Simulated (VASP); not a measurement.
Given:

```yaml
crystal:
  lattice:
    - [2.03593, -3.51105, 0.00000]
    - [2.03593, 3.51105, 0.00000]
    - [0.00000, 0.00000, 6.67258]
  atoms:
    - { symbol: Cd, position: [0.66667, 0.33333, 0.50000] }
    - { symbol: Cd, position: [0.33333, 0.66667, 0.00000] }
    - { symbol: S, position: [0.66667, 0.33333, 0.87700] }
    - { symbol: S, position: [0.35517, 0.68851, 0.37700] }
```

Level of theory: PBE GGA, VASP's PBE PAW potentials (set 64) (plane waves; VASP). Settings: 400 eV cut-off, 6×6×3 Γ-centred mesh, Gaussian smearing of 0.050 eV, potentials Cd S.

### Question
What does the run give for the energy per atom (σ→0), pressure, band gap (on the k-mesh) with the smallest direct gap where there is one?

### Answer

band gap (on the k-mesh): 1.30 eV
smallest direct gap (on the k-mesh): 1.30 eV
energy per atom (σ→0): -3.024 eV/atom
pressure: 5.87 GPa

The compound is CdS in the wurtzite structure. The cell was not relaxed at this level, atoms are displaced from their ideal sites.
